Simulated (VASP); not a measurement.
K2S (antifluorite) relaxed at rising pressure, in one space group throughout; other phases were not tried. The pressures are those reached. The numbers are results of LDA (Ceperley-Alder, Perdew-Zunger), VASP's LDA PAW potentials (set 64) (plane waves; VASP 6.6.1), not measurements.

```
P (GPa)  V (Å³/atom)  k-mesh
-------  -----------  ------
-0.10         31.163   5×5×5
4.98          26.741   6×6×6
10.02         24.316   6×6×6
20.08         21.388   6×6×6
29.98         19.569   6×6×6
```

A change of mesh leaves a small step in the series.

**Question.** Fit an equation of state and predict the volume at 44.90 GPa.

**Answer.** Least squares on the third-order Birch-Murnaghan form, P = (3B0/2)(y⁷ − y⁵)[1 + (3/4)(B′ − 4)(y² − 1)] with y = (V0/V)^(1/3), gives V0 = 31.017 Å³/atom, B0 = 25 GPa and B′ = 4.2, and so 17.731 Å³/atom. The run gave 17.690 Å³/atom, -0.2 % from the fit.

Pressures at which the relaxation failed are left out.

The compound is K2S in the antifluorite structure.
